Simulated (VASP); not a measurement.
# InBiS3 (Pm-3m) in VASP: further runs

The runs below take InBiS3 through single point, relaxation of cell and atoms, with PBEsol, r2SCAN+rVV10.

Everything below comes from runs of VASP 6.6.1. Logs are shortened: lines on timing, memory, paths and dates and some standing lists are left out, and cuts for length are marked.

## Step 1: The cell of the first run

Symmetry: Pm-3m, No. 221, cubic system. Conventional cell: a = 5.131 Å, b = 5.131 Å, c = 5.131 Å, α = 90.00°, β = 90.00°, γ = 90.00°. Within 4.8 Å of In (site symmetry m-3m) lie 12 S at 3.63 Å and 8 Bi at 4.44 Å. Bi (site symmetry m-3m) has 6 S at 2.57 Å within 3.4 Å. S (site symmetry 4/mmm) has 2 Bi at 2.57 Å within 3.4 Å.

## Step 2: Single point, PBEsol

Contents of INCAR:

```
SYSTEM = InBiS3
  ALGO = Normal
  EDIFF = 1E-6
  ENCUT = 500
  GGA = PS
  GGA_COMPAT = .False.
  ISIF = 2
  ISMEAR = -1
  LASPH = .True.
  LCHARG = .False.
  LREAL = .False.
  LWAVE = .False.
  NBANDS = 31
  NELM = 120
  PREC = Accurate
  SIGMA = 0.03
```

Contents of KPOINTS:

```
k-points
0
Gamma
  4 4 4
  0 0 0
```

Contents of POSCAR:

```
InBiS3
1.0
    5.1312549070      0.0000000000      0.0000000000
    0.0000000000      5.1312549070      0.0000000000
    0.0000000000      0.0000000000      5.1312549070
In Bi S
1 1 3
Direct
    0.0000000000      0.0000000000      0.0000000000
    0.5000000000      0.5000000000      0.5000000000
    0.0000000000      0.5000000000      0.5000000000
    0.5000000000      0.0000000000      0.5000000000
    0.5000000000      0.5000000000      0.0000000000
```

Potentials or basis: VASP PAW PBE potentials, release 64 (In_d, Bi_d, S).

The run is started by

```console
$ cat potpaw_PBE.64/In_d/POTCAR potpaw_PBE.64/Bi_d/POTCAR potpaw_PBE.64/S/POTCAR > POTCAR
$ mpirun -np 1 vasp_std > vasp.out
```

OUTCAR:

```text
SYSTEM = InBiS3
   EDIFF = 1E-6
   ENCUT = 500
   GGA = PS
   ISIF = 2
   ISMEAR = -1
   LASPH = .True.
   LREAL = .False.
   NELM = 120
   PREC = Accurate

 ion  position               nearest neighbor table
   1  0.000  0.000  0.000-
   2  0.500  0.500  0.500-   3 2.57   4 2.57   5 2.57   5 2.57   4 2.57   3 2.57
   3  0.000  0.500  0.500-   2 2.57   2 2.57
   4  0.500  0.000  0.500-   2 2.57   2 2.57
   5  0.500  0.500  0.000-   2 2.57   2 2.57

  LATTYP: Found a simple cubic cell.
 ALAT       =     5.1312549070

  Lattice vectors:

 A1 = (   5.1312549070,   0.0000000000,   0.0000000000)
 A2 = (   0.0000000000,   5.1312549070,   0.0000000000)
 A3 = (   0.0000000000,   0.0000000000,   5.1312549070)

Analysis of symmetry for initial positions (statically):
=====================================================================
 Subroutine PRICEL returns:
 Original cell was already a primitive cell.

 Routine SETGRP: Setting up the symmetry group for a
 simple cubic supercell.

 Subroutine GETGRP returns: Found 48 space group operations
 (whereof 48 operations were pure point group operations)
 out of a pool of 48 trial point group operations.

The static configuration has the point symmetry O_h .

Analysis of symmetry for dynamics (positions and initial velocities):
=====================================================================
 Subroutine PRICEL returns:
 Original cell was already a primitive cell.

 Routine SETGRP: Setting up the symmetry group for a
 simple cubic supercell.

 Subroutine GETGRP returns: Found 48 space group operations
 (whereof 48 operations were pure point group operations)
 out of a pool of 48 trial point group operations.

The dynamic configuration has the point symmetry O_h .

 Subroutine INISYM returns: Found 48 space group operations
 (whereof 48 operations are pure point group operations),
 and found     1 'primitive' translations

----------------------------------------------------------------------------------------

                                     Primitive cell

  volume of cell :     135.1048

  direct lattice vectors                    reciprocal lattice vectors
     5.131254907  0.000000000  0.000000000     0.194884101  0.000000000  0.000000000
     0.000000000  5.131254907  0.000000000     0.000000000  0.194884101  0.000000000
     0.000000000  0.000000000  5.131254907     0.000000000  0.000000000  0.194884101

  length of vectors
     5.131254907  5.131254907  5.131254907     0.194884101  0.194884101  0.194884101

  position of ions in fractional coordinates (direct lattice)
     0.000000000  0.000000000  0.000000000
     0.500000000  0.500000000  0.500000000
     0.000000000  0.500000000  0.500000000
     0.500000000  0.000000000  0.500000000
     0.500000000  0.500000000  0.000000000

  ion indices of the primitive-cell ions
   primitive index   ion index
                 1           1
                 2           2
                 3           3
                 4           4
                 5           5

----------------------------------------------------------------------------------------

 KPOINTS: k-points

Automatic generation of k-mesh.
 Grid dimensions read from file:
 generate k-points for:    4    4    4

 Generating k-lattice:

  Cartesian coordinates                     Fractional coordinates (reciprocal lattice)
     0.048721025  0.000000000  0.000000000     0.250000000  0.000000000  0.000000000
     0.000000000  0.048721025  0.000000000     0.000000000  0.250000000  0.000000000
     0.000000000  0.000000000  0.048721025     0.000000000  0.000000000  0.250000000

  Length of vectors
     0.048721025  0.048721025  0.048721025

  Shift w.r.t. Gamma in fractional coordinates (k-lattice)
     0.000000000  0.000000000  0.000000000

 Subroutine IBZKPT returns following result:
 ===========================================

 Found     10 irreducible k-points:

 Following reciprocal coordinates:
            Coordinates               Weight
  0.000000  0.000000  0.000000      1.000000
  0.250000  0.000000  0.000000      6.000000
  0.500000  0.000000  0.000000      3.000000
  0.250000  0.250000  0.000000     12.000000
  0.500000  0.250000  0.000000     12.000000
  0.500000  0.500000  0.000000      3.000000
  0.250000  0.250000  0.250000      8.000000
  0.500000  0.250000  0.250000     12.000000
  0.500000  0.500000  0.250000      6.000000
  0.500000  0.500000  0.500000      1.000000
   k-points           NKPTS =     10   k-points in BZ     NKDIM =     10   number of bands    NBANDS=     31
   number of dos      NEDOS =    301   number of ions     NIONS =      5
   total plane-waves  NPLWV =  64000
   dimension x,y,z NGX =    40 NGY =   40 NGZ =   40
   dimension x,y,z NGXF=    80 NGYF=   80 NGZF=   80
   ions per type =               1   1   3
   NGX,Y,Z   is equivalent  to a cutoff of  12.96, 12.96, 12.96 a.u.
   NGXF,Y,Z  is equivalent  to a cutoff of  25.92, 25.92, 25.92 a.u.
 SYSTEM =  InBiS3
   PREC   = accura    normal or accurate (medium, high low for compatibility)
   ISTART =      0    job   : 0-new  1-cont  2-samecut
   ICHARG =      2    charge: 1-file 2-atom 10-const
   ISPIN  =      1    spin polarized calculation?
   LNONCOLLINEAR =      F non collinear calculations
   LSORBIT =      F    spin-orbit coupling
   LASPH  =      T    aspherical Exc in radial PAW
   ENCUT  =  500.0 eV  36.75 Ry    6.06 a.u.   9.36  9.36  9.36*2*pi/ulx,y,z
   NELM   =    120;   NELMIN=  2; NELMDL= -5     # of ELM steps
   EDIFF  = 0.1E-05   stopping-criterion for ELM
   LREAL  =      F    real-space projection
   EDIFFG = 0.1E-04   stopping-criterion for IOM
   NSW    =      0    number of steps for IOM
   IBRION =     -1    ionic relax: 0-MD 1-quasi-New 2-CG
   NFREE  =      0    steps in history (QN), initial steepest desc. (CG)
   ISIF   =      2    stress and relaxation
   ISYM   =      2    0-nonsym 1-usesym 2-fastsym
   POTIM  = 0.5000    time-step for ionic-motion
   TEBEG  =    0.0;   TEEND  =   0.0 temperature during run
   PSTRESS=    0.0 pullay stress
   NELECT =      46.0000    total number of electrons
   NUPDOWN=      -1.0000    fix difference up-down
   EMIN   =  10.00;   EMAX   =-10.00  energy-range for DOS
   EFERMI =   0.00;   METHOD = LEGACY
   ISMEAR =    -1;   SIGMA  =   0.03  broadening in eV -4-tet -1-fermi 0-gaus
   EFERMI_NEDOS =   21; number of points for ismear=-14 and -15
   IALGO  =     38    algorithm
   IMIX   =      4    mixing-type and parameters
     AMIX     =   0.40;   BMIX     =  1.00
     AMIX_MAG =   1.60;   BMIX_MAG =  1.00
  volume/ion in A,a.u.               =      27.02       182.35
  Fermi-wavevector in a.u.,A,eV,Ry     =   1.143152  2.160243 17.780035  1.306796
  Thomas-Fermi vector in A             =   2.279848
   LORBIT       =      0    0 simple, 1 ext, 2 COOP (PROOUT), +10 PAW based schemes
   GGA     = PS    functional components
   LHFCALC =     F    Hartree Fock is set to
   AEXX    =    0.0000 exact exchange contribution
   IVDW    =     0    specifies the selected vdW correction
   LEPSILON=     F    determine dielectric tensor
   LRPA    =     F    only Hartree local field effects (RPA)
 non-spin polarized calculation
  energy-cutoff  :      500.00
  volume of cell :      135.10
 maximum number of plane-waves:      3468
 NGX is ok and might be reduce to    40
   NGX = 19   NGY = 19   NGZ = 19

 number of electron      45.9999971 magnetization

 Free energy of the ion-electron system (eV)
  ---------------------------------------------------
  ext. energy  EPLUGINS =         0.00000000
  ---------------------------------------------------
  free energy    TOTEN  =       -19.10054545 eV

  energy without entropy =      -19.09206632  energy(sigma->0) =      -19.09630588

 E-fermi :   3.5997     XC(G=0):  -9.3476

 val. band max:        3.5511481224   @ k =   0.2500   0.0000   0.0000
 cond. band min:       3.7394147590   @ k =   0.5000   0.0000   0.0000
 fundamental gap:      0.1882666367
 Fermi energy:         3.5997485971

 k-point     1 :       0.0000    0.0000    0.0000
  band No.  band energies     occupation
      1     -19.4776      2.00000
      2     -19.4776      2.00000
      3     -19.3274      2.00000
      4     -19.3274      2.00000
      5     -19.3274      2.00000
      6     -10.7403      2.00000
[... 23 lines left out ...]
     30       9.5956      0.00000
     31       9.8288      0.00000

 k-point     2 :       0.2500    0.0000    0.0000
  band No.  band energies     occupation
      1     -19.4776      2.00000
      2     -19.4688      2.00000
      3     -19.3280      2.00000
      4     -19.3280      2.00000
      5     -19.3274      2.00000
      6     -10.5439      2.00000
[... 23 lines left out ...]
     30      10.5222      0.00000
     31      10.5916      0.00000

 k-point     3 :       0.5000    0.0000    0.0000
  band No.  band energies     occupation
      1     -19.4776      2.00000
      2     -19.4599      2.00000
      3     -19.3285      2.00000
      4     -19.3285      2.00000
      5     -19.3274      2.00000
      6     -10.2723      2.00000
[... 23 lines left out ...]
     30      10.9201      0.00000
     31      10.9202      0.00000

 k-point     4 :       0.2500    0.2500    0.0000
  band No.  band energies     occupation
      1     -19.4732      2.00000
      2     -19.4643      2.00000
      3     -19.3285      2.00000
      4     -19.3279      2.00000
      5     -19.3279      2.00000
      6     -10.3381      2.00000
[... 23 lines left out ...]
     30      10.1411      0.00000
     31      10.7685      0.00000

 k-point     5 :       0.5000    0.2500    0.0000
  band No.  band energies     occupation
      1     -19.4720      2.00000
      2     -19.4565      2.00000
      3     -19.3290      2.00000
      4     -19.3284      2.00000
      5     -19.3279      2.00000
      6     -10.0507      2.00000
[... 23 lines left out ...]
     30      10.0558      0.00000
     31      11.6749      0.00000

 k-point     6 :       0.5000    0.5000    0.0000
  band No.  band energies     occupation
      1     -19.4688      2.00000
      2     -19.4507      2.00000
      3     -19.3295      2.00000
      4     -19.3284      2.00000
      5     -19.3284      2.00000
      6      -9.7901      2.00000
[... 23 lines left out ...]
     30      10.0621      0.00000
     31      12.6636      0.00000

 k-point     7 :       0.2500    0.2500    0.2500
  band No.  band energies     occupation
      1     -19.4642      2.00000
      2     -19.4642      2.00000
      3     -19.3284      2.00000
      4     -19.3284      2.00000
      5     -19.3284      2.00000
      6     -10.1215      2.00000
[... 23 lines left out ...]
     30       9.3285      0.00000
     31      10.9475      0.00000

 k-point     8 :       0.5000    0.2500    0.2500
  band No.  band energies     occupation
      1     -19.4642      2.00000
      2     -19.4552      2.00000
      3     -19.3290      2.00000
      4     -19.3290      2.00000
      5     -19.3284      2.00000
      6      -9.8283      2.00000
[... 23 lines left out ...]
     30       9.0044      0.00000
     31      11.8006      0.00000

 k-point     9 :       0.5000    0.5000    0.2500
  band No.  band energies     occupation
      1     -19.4597      2.00000
      2     -19.4507      2.00000
      3     -19.3295      2.00000
      4     -19.3289      2.00000
      5     -19.3289      2.00000
      6      -9.6888      2.00000
[... 23 lines left out ...]
     30       8.5363      0.00000
     31      12.4393      0.00000

 k-point    10 :       0.5000    0.5000    0.5000
  band No.  band energies     occupation
      1     -19.4507      2.00000
      2     -19.4507      2.00000
      3     -19.3295      2.00000
      4     -19.3295      2.00000
      5     -19.3295      2.00000
      6      -9.6552      2.00000
[... 23 lines left out ...]
     30       8.8941      0.00000
     31      11.4841      0.00000

------------------------ aborting loop because EDIFF is reached ----------------------------------------

  FORCE on cell =-STRESS in cart. coord.  units (eV):
  Direction    XX          YY          ZZ          XY          YZ          ZX
  --------------------------------------------------------------------------------------
  -------------------------------------------------------------------------------------
  Total       -0.0678666     -0.0678666     -0.0678666     -0.0000000     -0.0000000      0.0000000
  in kB       -0.8048150     -0.8048150     -0.8048150     -0.0000000     -0.0000000      0.0000000
  external PRESSURE =      -0.8048150 kB  Pullay stress =       0.0000000 kB

 VOLUME and BASIS-vectors are now :
 -----------------------------------------------------------------------------
  energy-cutoff  :      500.00
  volume of cell :      135.10
      direct lattice vectors                 reciprocal lattice vectors
     5.131254907  0.000000000  0.000000000     0.194884101  0.000000000  0.000000000
     0.000000000  5.131254907  0.000000000     0.000000000  0.194884101  0.000000000
     0.000000000  0.000000000  5.131254907     0.000000000  0.000000000  0.194884101

 POSITION                                       TOTAL-FORCE (eV/Angst)
 -----------------------------------------------------------------------------------
      0.00000      0.00000      0.00000         0.000000      0.000000      0.000000
      2.56563      2.56563      2.56563         0.000000      0.000000      0.000000
      0.00000      2.56563      2.56563         0.000000      0.000000      0.000000
      2.56563      0.00000      2.56563         0.000000      0.000000      0.000000
      2.56563      2.56563      0.00000         0.000000      0.000000      0.000000
 -----------------------------------------------------------------------------------
    total drift:                               -0.000000      0.000000     -0.000000

  FREE ENERGIE OF THE ION-ELECTRON SYSTEM (eV)
  ---------------------------------------------------
  free  energy   TOTEN  =       -19.1005454455 eV

  energy  without entropy=      -19.0920663166  energy(sigma->0) =      -19.09630588
```

Run time: 79 s. Hardware: 1 thread of Intel Xeon 8259CL, shared host; peak memory 0.26 GiB.

Results:

```
Free energy            : -19.1005 eV
Pressure               : -0.1 GPa
Band gap on the k mesh : zero (bands 23 and 24 overlap by 1.05 eV)
```

Levels at points of the mesh, in eV from the Fermi level:
```csv
k point,band 20,band 21,band 22,band 23,band 24,band 25,band 26,band 27
"(0.00, 0.00, 0.00)",-0.91,-0.91,-0.69,-0.69,-0.69,5.29,5.29,5.29
"(0.50, 0.00, 0.00)",-0.99,-0.67,-0.67,-0.46,0.14,2.92,3.51,4.38
"(0.50, 0.50, 0.00)",-1.17,-1.04,-0.52,0.35,1.39,2.33,2.33,3.30
"(0.50, 0.50, 0.50)",-1.02,0.36,0.36,0.36,1.71,1.71,1.71,2.61
```

Caveat: the PAW data sets were made with another functional, which shifts forces and pressure a little; spin-orbit coupling is left out, which moves the levels of the heavy elements.

## Step 3: Single point, r2SCAN+rVV10

This run uses another cell than the first one, of 27.20 Å³/atom.

POSCAR, as its differences from that of step 2:

```diff
@@ -2,5 +2,5 @@
 1.0
-    5.1312549070      0.0000000000      0.0000000000
-    0.0000000000      5.1312549070      0.0000000000
-    0.0000000000      0.0000000000      5.1312549070
+    5.1423125215      0.0000000000      0.0000000000
+    0.0000000000      5.1423125215      0.0000000000
+    0.0000000000      0.0000000000      5.1423125215
 In Bi S
```

Contents of INCAR.step1:

```
ALGO     = Normal         # electronic algorithm
EDIFF    = 1E-5           # SCF threshold, eV
ENCUT    = 550            # plane-wave cutoff, eV
GGA      = PE             # functional
GGA_COMPAT= False        
ISMEAR   = -1             # smearing method
LASPH    = True           # aspherical terms in the spheres
LCHARG   = False          # write CHGCAR
LREAL    = False          # projectors in reciprocal space
LWAVE    = True           # write WAVECAR
NBANDS   = 31             # bands
NELM     = 120            # most SCF steps
PREC     = Accurate       # precision mode
SIGMA    = 0.03           # smearing width, eV
```

Contents of INCAR.step2:

```
ALGO     = Normal         # electronic algorithm
BPARAM   = 11.95        
CPARAM   = 0.0093       
EDIFF    = 1E-6           # SCF threshold, eV
ENCUT    = 550            # plane-wave cutoff, eV
GGA_COMPAT= False        
ISIF     = 2              # what is computed and relaxed
ISMEAR   = -1             # smearing method
ISTART   = 1            
IVDW_NL  = 2            
LASPH    = True           # aspherical terms in the spheres
LCHARG   = False          # write CHGCAR
LMIXTAU  = True         
LREAL    = False          # projectors in reciprocal space
LUSE_VDW = True         
LWAVE    = False          # write WAVECAR
METAGGA  = R2SCAN         # meta-GGA
NBANDS   = 31             # bands
NELM     = 120            # most SCF steps
PREC     = Accurate       # precision mode
SIGMA    = 0.03           # smearing width, eV
```

Contents of KPOINTS:

```
k-points
0
Gamma
  4 4 4
```

Potentials or basis: VASP PAW PBE potentials, release 64 (In_d, Bi_d, S).

The run is started by

```console
$ cat potpaw_PBE.64/In_d/POTCAR potpaw_PBE.64/Bi_d/POTCAR potpaw_PBE.64/S/POTCAR > POTCAR
$ cp INCAR.step1 INCAR
$ mpirun -np 1 vasp_std > vasp.out
$ cp INCAR.step2 INCAR
$ mpirun -np 1 vasp_std > vasp.out
```

It took 7.5 min on 1 thread of Intel Xeon 8259CL, shared host; peak memory 0.52 GiB.

It converged, with:

```
Free energy            : -102.8193 eV
Pressure               : 0.1 GPa
Band gap on the k mesh : zero (bands 23 and 24 overlap by 1.06 eV)
```

Levels at points of the mesh, in eV from the Fermi level:
```tsv
k point	band 19	band 20	band 21	band 22	band 23	band 24	band 25	band 26	band 27	band 28
(0.00, 0.00, 0.00)	-0.95	-0.95	-0.95	-0.75	-0.75	-0.75	5.67	5.67	5.67	6.56
(0.50, 0.00, 0.00)	-1.41	-1.04	-0.72	-0.72	-0.39	0.21	3.34	3.82	4.75	4.75
(0.50, 0.50, 0.00)	-1.21	-1.21	-1.09	-0.47	0.31	1.56	2.65	2.65	3.69	4.80
(0.50, 0.50, 0.50)	-1.07	-1.07	0.32	0.32	0.32	2.07	2.07	2.07	2.88	5.67
```

Caveat: the PAW data sets were made with another functional, which shifts forces and pressure a little; spin-orbit coupling is left out, which moves the levels of the heavy elements.

(Part 1 of 2 ends here.)

The gap in the log of VASP goes by the Fermi energy; the results here count the filled bands.